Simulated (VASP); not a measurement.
AlN (zinc blende): the PBEsol highest Γ mode (no LO-TO splitting) against the volume, with the cell scaled uniformly; PBEsol's own equilibrium is at 10.486 Å³/atom. VASP (PAW), 520 eV cut-off, 12×12×12 Γ-centred mesh, Gaussian smearing of 0.010 eV, potentials Al N.  Fit ln ω as a straight line in ln V.

```
V (Å³/atom)  ln(ω/cm⁻¹)
-----------  ----------
9.542            6.6133
9.857            6.5680
10.171           6.5236
10.486           6.4796
10.8             6.4364
11.115           6.3937
```

Task: Fit the rows as the text says and predict the value at 9.227.

Result: The slope is -1.44, a mode Grüneisen parameter of 1.44. The line misses the rows by up to 0.0012 and gives 6.6628 at 9.227. The run gave 6.6595, -0.0033 from the line.

Left out are failed runs and those whose mesh is unfit for this quantity.

The compound is AlN in the zinc blende structure, a metastable form; wurtzite is the usual one.
